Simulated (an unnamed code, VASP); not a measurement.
# GaP: VASP beside the unnamed code

One calculation is typed for both programs; each brings its own data sets. How far apart do they land? The cell is generated by rule, not measured, and may not be a known phase. Of the first pair: The structure shown is the start of the unnamed-code relaxation below; VASP solves that cell, so the two are compared at the walk's first step.

Main program and level: unnamed code; plane waves, with VASP 6.6.1 beside it; PBE.

## Step 1: Starting point

It takes space group R3m (No. 160, trigonal). The conventional cell has a = 4.066 Å, b = 4.066 Å, c = 9.252 Å, α = 90.00°, β = 90.00°, γ = 120.00°. Ga has 4 P at 2.31 to 2.47 Å nearest. P has 4 Ga at 2.31 to 2.47 Å nearest. Farther neighbours are not listed.

## Step 2: unnamed code: relaxation, PBE

The unnamed code runs on its default PAW (the set named soft_2) files.

The two programs are compared at the cell with which this relaxation starts, whose forces are those of its first step.

input.yaml reads:

```yaml
crystal:
  lattice:
    - [4.066, 0.0, 0.0]
    - [-2.033, 3.5212592918, 0.0]
    - [0.0, 0.0, 9.2523822086]
  atoms:
    - { symbol: Ga, position: [0.0, 0.0, 0.0] }
    - { symbol: P, position: [0.0, 0.0, 0.25] }
    - { symbol: Ga, position: [0.3333333333, 0.6666666667, 0.3333333333] }
    - { symbol: P, position: [0.3333333333, 0.6666666667, 0.5833333333] }
    - { symbol: Ga, position: [0.6666666667, 0.3333333333, 0.6666666667] }
    - { symbol: P, position: [0.6666666667, 0.3333333333, 0.9166666667] }
kpoints:
  mp_grid: { grid: [6, 6, 4] }
scf:
  occupations: { method: fixed }
  max_iter: 120
hamiltonian:
  xc: pbe
output: {}
relax:
  f_tol: 0.01
  max_steps: 40
  cell: { fix: [a, b, angles] }
```

Run with:

```bash
$ dft run input.yaml --threads 4 --pin off --max-ram 10240MiB --backend cpu --events-out ev --progress --plain --runs-dir out
```

Numbers of over 12 decimals in the logs are rounded to 6 here.

The program printed:

```text
Engine: dft, aarch64-unknown-linux-gnu
Pseudopotentials: kind: paw
Pseudopotential: Ga, paw, valence charge 13, recommended cutoff 420 eV (normal), Ga.paw
Pseudopotential: P, paw, valence charge 5, recommended cutoff 420 eV (normal), P.paw
Functional definition: PBE
  parameter kappa = 0.804
  parameter beta = 0.066725
  exchange = pbe_x(kappa = kappa, mu = beta*pi^2/3)
  correlation = pbe_c(beta = beta)
Crystal: 6 atoms, lattice volume = 132.470 Å³
Basis set: ecut = 420 eV, 2599 PW (Γ), exchange–correlation on 60×60×128 points (8 copies of the dense FFT grid, shifted against one another)
Bands: 33, of which v1, the nominal top of the filled ones, is band 27 counted from 1 (26 counted from 0)
Symmetry: 18 space group operations
Space group: R3m (ITA 160), of the structure as read, at distance tolerance 5.1e-5 Å
k-points: 24 of 144 (time reversal used)
Non-local potential: Ga, projectors of the file, l = 0: 2, l = 1: 2, l = 2: 3, l = 3: 1
Non-local potential: P, projectors of the file, l = 0: 2, l = 1: 2, l = 2: 2
PAW form: soft (Blöchl's): semilocal exchange-correlation on the pseudo side does not see the compensation charge
PAW one-centre angular grid: Ga, 590 points (default); XC on 64 Gauss nodes
PAW one-centre angular grid: P, 110 points (default); XC on 64 Gauss nodes
Initial density: superposition of atomic densities (neutral atoms: chi_scale 0, normalization atom), corrected by the library's trained network
Initial wavefunctions: pseudopotential atomic-orbital guess
Functional: x = pbe(κ = 0.804, μ = 0.219515), c = pbe(β = 0.066725)
SCF iter   1: F=—  HF=-13618.354696 eV  |F-HF|=—  |Δ(HF+E_count)|=         —  Δρ=1.27e-3  dr2=3.06e-3  ethr=1.77e-3  ⟨swp⟩=5.3  Hψ=2972  notcnv=0  defer=68
preconditioner: auto → Resta (q_TF=auto, 2.349 Å⁻¹)  ε∞=4.0  [insulator: Δε(μ)=0.852 eV  Ē_g=13.595 eV  n_scr=36 (ndim 8)  ℏωp=23.7 eV  f_vac=0.024  ε∞_Penn≈4.0]
SCF iter   2: F=—  HF=-13618.350287 eV  |F-HF|=—  |Δ(HF+E_count)|=   4.41e-3  Δρ=8.78e-4  dr2=1.13e-3  ethr=5.66e-6  ⟨swp⟩=3.0  Hψ=1818  notcnv=0  defer=90
SCF iter   3: F=—  HF=-13618.350260 eV  |F-HF|=—  |Δ(HF+E_count)|=   2.70e-5  Δρ=3.94e-4  dr2=3.35e-4  ethr=2.09e-6  ⟨swp⟩=2.0  Hψ=1457  notcnv=0  defer=65
automatic band count: iteration 3 solves 32 bands in place of 33: the levels show a gap, and the empty bands left out lie too high to hold charge; the band table lists the bands solved (type scf.n_extra_bands for more)
SCF iter   4: F=—  HF=-13618.350403 eV  |F-HF|=—  |Δ(HF+E_count)|=   1.44e-4  Δρ=1.85e-4  dr2=3.45e-5  ethr=6.21e-7  ⟨swp⟩=2.0  Hψ=1086  notcnv=0  defer=65
SCF iter   5: F=—  HF=-13618.350423 eV  |F-HF|=—  |Δ(HF+E_count)|=   2.03e-5  Δρ=4.26e-5  dr2=2.94e-6  ethr=6.38e-8  ⟨swp⟩=2.0  Hψ=1390  notcnv=0  defer=49
SCF iter   6: F=—  HF=-13618.350430 eV  |F-HF|=—  |Δ(HF+E_count)|=   6.68e-6  Δρ=1.63e-5  dr2=1.91e-7  ethr=5.44e-9  ⟨swp⟩=2.0  Hψ=1402  notcnv=0  defer=52
SCF iter   7: F=-13618.350430 eV  HF=-13618.350430 eV  |F-HF|=3.98e-9  |Δ(HF+E_count)|=   1.62e-7  Δρ=1.30e-6  dr2=2.50e-9  ethr=1.85e-10  ⟨swp⟩=5.0  Hψ=2891  notcnv=0
SCF 1 converged in 7 iterations: F = -13618.350430 eV  dr2 = 2.50e-9
  greatest PAW one-centre occupation: 0.994 electrons in one spin orbital (limit 2), on the Ga atom at site 4 (counted from 0), in its partial waves of l = 2
relax step   1: F+E_penalty+E_count = -13618.35043032 eV  Δ(F+E_penalty+E_count) = +0.000e0 eV  max|allowed force component| = 5.829e-1 eV/Å  Δτ_max = 0.0000 Å  P = -3.171 GPa  Ω = 132.470 Å³  fix = [a, b, alpha, beta, gamma]  reactions: a -6.850, b -6.850 GPa  (7 SCF iters, dr2 threshold 1.00e-7 eV, accepted)
[...]
relax step   4: F+E_penalty+E_count = -13618.40766421 eV  Δ(F+E_penalty+E_count) = -1.973e-4 eV  max|allowed force component| = 3.151e-3 eV/Å  Δτ_max = 0.0022 Å  P = -4.397 GPa  Ω = 134.138 Å³  energy of the carried Pulay correction = -3.559e-4 eV  fix = [a, b, alpha, beta, gamma]  reactions: a -6.619, b -6.619 GPa  (5 SCF iters, dr2 threshold 7.49e-8 eV, accepted)
[...]
relax step   5: F+E_penalty+E_count = -13618.40805401 eV  Δ(F+E_penalty+E_count) = -3.898e-4 eV  max|allowed force component| = 3.213e-3 eV/Å  Δτ_max = 0.0000 Å  P = -4.396 GPa  Ω = 134.138 Å³  fix = [a, b, alpha, beta, gamma]  reactions: a -6.619, b -6.619 GPa  stress off target by 5.06e-2 GPa on what of the cell is left free  SCF on the basis re-selected at this cell (its energy is not comparable with the rows above)  (7 SCF iters)
[...]
relax step   6: F+E_penalty+E_count = -13618.40805493 eV  Δ(F+E_penalty+E_count) = -9.222e-7 eV  max|allowed force component| = 4.981e-5 eV/Å  Δτ_max = 0.0004 Å  P = -4.420 GPa  Ω = 134.197 Å³  energy of the carried Pulay correction = -1.253e-5 eV  fix = [a, b, alpha, beta, gamma]  reactions: a -6.630, b -6.630 GPa  (5 SCF iters, dr2 threshold 6.39e-9 eV, accepted)
[...]
relax step   7: F+E_penalty+E_count = -13618.40806741 eV  Δ(F+E_penalty+E_count) = -1.247e-5 eV  max|allowed force component| = 5.154e-5 eV/Å  Δτ_max = 0.0000 Å  P = -4.420 GPa  Ω = 134.197 Å³  fix = [a, b, alpha, beta, gamma]  reactions: a -6.630, b -6.630 GPa  stress off target by 1.35e-3 GPa on what of the cell is left free  SCF on the basis re-selected at this cell (its energy is not comparable with the rows above)  (5 SCF iters)
basis re-selected at this cell: Δ(F+E_penalty+E_count) = -1.247e-5 eV, ΔP = +0.000 GPa vs the last step (what re-selecting the basis moved, of the pressure what is left beyond the Pulay correction that the steps carried, after the strain that the cell walked since its last selection, with what the two solves' SCF thresholds leave and, on support functions, any second-order correction that the steps lacked; it is no m [...]
SCF converged after 5 iterations
Free energy (F): -13618.408067 eV
Harris-Foulkes:  -13618.408067 eV  (|F-HF|=9.82e-11)
Internal energy: -13618.408067 eV  (E = F + TS)
E sigma→0 (E₀):  -13618.408067 eV
Fermi energy:    6.064187 eV
--- Per-component energies (eV) ---
  E_band       = -227.808022
  E_kinetic    = 550.206407
  E_local      = -6800.930631  (includes V_loc(G=0)·N_el)
  E_nonlocal   = 1376.430625
  E_hartree    = 3128.908655
  E_xc         = -387.804765
  E_vxc        = -351.065067  (∫ρ·V_xc dr)
  E_paw        = -7676.733942  (= ΣΔE_a)
  E_vpaw       = -1260.266631  (= ΣTr[D̂ρ^β])
  E_aug_tail   = -0.000319  (compensation charges beyond the density's cutoff)
  E_ewald      = -3808.484097
  E_smearing   = -0.000000  (= −TS)
  E_closure    = -0.000000  (closes the sum)
  Σ components = -13618.408067   (vs F -13618.408067, Δ=0.00e0)
--- Forces (eV/Å), atoms counted from 1 ---
  atom   1  Ga    -0.00000000    -0.00000000     0.00005149
  atom   2  P      0.00000000     0.00000000    -0.00005160
  atom   3  Ga    -0.00000000    -0.00000000     0.00005149
  atom   4  P      0.00000000     0.00000000    -0.00005160
  atom   5  Ga    -0.00000000    -0.00000000     0.00005149
  atom   6  P      0.00000000     0.00000000    -0.00005160
  max |Σ_I F_I| component: 3.19e-7 eV/Å
--- Stress (GPa, compression-positive) ---
       -6.630180       0.000000      -0.000000
       -0.000000      -6.630180      -0.000000
       -0.000000      -0.000000       0.001348
  P = ⅓ Tr σ = -4.4197 GPa (-44.197 kbar)
--- Relaxed structure (5 steps of the walk, 5 accepted, 2 SCFs on fresh bases) ---
  F+E_penalty+E_count = -13618.40806741 eV   max|allowed force component| = 5.154e-5 eV/Å   (the final SCF, on the basis selected at the relaxed cell)
  cell:  # Å, volume = 134.1970 Å³
    - [4.066000, 0, 0]
    - [-2.033000, 3.521259, 0]
    - [0, 0, 9.372972]
  atoms:
    - { symbol: Ga, position: [-5.902147255040118e-19, 0, -0.00233622] }
    - { symbol: P, position: [5.902147255040118e-19, 0, 0.252336] }
    - { symbol: Ga, position: [0.333333, 0.666667, 0.330997] }
    - { symbol: P, position: [0.333333, 0.666667, 0.585670] }
    - { symbol: Ga, position: [0.666667, 0.333333, 0.664330] }
    - { symbol: P, position: [0.666667, 0.333333, 0.919003] }
```

Elapsed: 11 s, on 4 threads of Arm Neoverse V2, shared host; peak memory 0.43 GiB.

Reading the cycles: dr2 is the Hartree energy of the density residual (eV), the measure of convergence; HF is the Harris–Foulkes estimate of the energy, which meets the free energy F at convergence.

## Step 3: VASP: single point, PBE, start cell, pair 1

The same cell, functional and mesh now go to VASP, with its own data sets.

Lines of VASP's logs that name or quote its potential files are left out.

INCAR reads:

```
SYSTEM = GaP
PREC = Accurate
ENCUT = 400
EDIFF = 1E-06
NELM = 120
ISMEAR = 0
SIGMA = 0.01
LREAL = .FALSE.
ALGO = Normal
GGA = PE
NBANDS = 33
LORBIT = 11
LWAVE = .FALSE.
LCHARG = .FALSE.
ISIF = 2
LASPH = .TRUE.
GGA_COMPAT = .FALSE.
EFERMI = MIDGAP
KPAR = 2
```

POSCAR reads:

```
GaP
1.0
    4.0660000000      0.0000000000      0.0000000000
   -2.0330000000      3.5212590000      0.0000000000
    0.0000000000      0.0000000000      9.2523820000
Ga P
3 3
Direct
    0.0000000000      0.0000000000      1.0000000000
    0.3333333333      0.6666666667      0.3333333333
    0.6666666667      0.3333333333      0.6666666667
    0.0000000000      0.0000000000      0.2500000180
    0.3333333333      0.6666666667      0.5833333513
    0.6666666667      0.3333333333      0.9166666847
```

KPOINTS reads:

```
Automatic mesh
0
Gamma
6 6 4
0 0 0
```

The projector-augmented-wave data sets are Ga_d and P (PBE family, release 64).

Run with:

```bash
$ mpirun -np 2 vasp_std
```

The program printed:

```text
[banner, memory and clock lines left out]
running    2 mpi-ranks, on    1 nodes
 distrk:  each k-point on    1 cores,    2 groups
 distr:  one band on    1 cores,    1 groups

 POSCAR found type information on POSCAR GaP
 POSCAR found :  2 types and       6 ions
 LDA part: xc-table for (Slater+PW92), standard interpolation
 POSCAR, INCAR and KPOINTS ok, starting setup
 FFT: planning ... GRIDC
 FFT: planning ... GRID_SOFT
 FFT: planning ... GRID
 WAVECAR not read
 entering main loop
       N       E                     dE             d eps       ncg     rms          rms(c)
DAV:   1     0.364912420998E+03    0.36491E+03   -0.22580E+04  1681   0.201E+03
DAV:   2     0.213597674819E+02   -0.34355E+03   -0.33460E+03  1720   0.457E+02
DAV:   3    -0.257630665408E+02   -0.47123E+02   -0.46361E+02  1894   0.139E+02
DAV:   4    -0.277745935503E+02   -0.20115E+01   -0.20050E+01  1970   0.303E+01
DAV:   5    -0.278319210385E+02   -0.57327E-01   -0.57291E-01  2238   0.467E+00    0.685E+00
DAV:   6    -0.271053047152E+02    0.72662E+00   -0.16673E+00  2199   0.140E+01    0.418E+00
DAV:   7    -0.270519294955E+02    0.53375E-01   -0.68010E-01  1968   0.360E+00    0.161E+00
DAV:   8    -0.270534785531E+02   -0.15491E-02   -0.12049E-01  2040   0.377E+00    0.220E-01
DAV:   9    -0.270527970505E+02    0.68150E-03   -0.15570E-02  2205   0.182E+00    0.109E-01
DAV:  10    -0.270531254916E+02   -0.32844E-03   -0.17112E-03  2040   0.317E-01    0.595E-02
DAV:  11    -0.270534033875E+02   -0.27790E-03   -0.52737E-04  1942   0.109E-01    0.258E-02
DAV:  12    -0.270533945420E+02    0.88455E-05   -0.21816E-05  2094   0.293E-02    0.190E-02
DAV:  13    -0.270533958207E+02   -0.12788E-05   -0.29040E-05  2011   0.372E-02    0.558E-03
DAV:  14    -0.270533958580E+02   -0.37287E-07   -0.55890E-06  1710   0.198E-02
   1 F= -.27053396E+02 E0= -.27053396E+02  d E =0.000000E+00
```

[end of part 1 of 2]

[Lines on the potential files, build, host, timing and source positions are cut from VASP's logs without a mark.]

[Logs are printed without paths, hosts, clocks, repeated set-up lines and the standing remarks that a program may print on its own settings, such as how far it seeks lower states.]

[Hosts, paths, dates, database ids (printed as entryN), source tags and the programs' standing remarks are cut or masked in the printed files.]

[VASP runs that did not converge can be left out without a line of their own.]
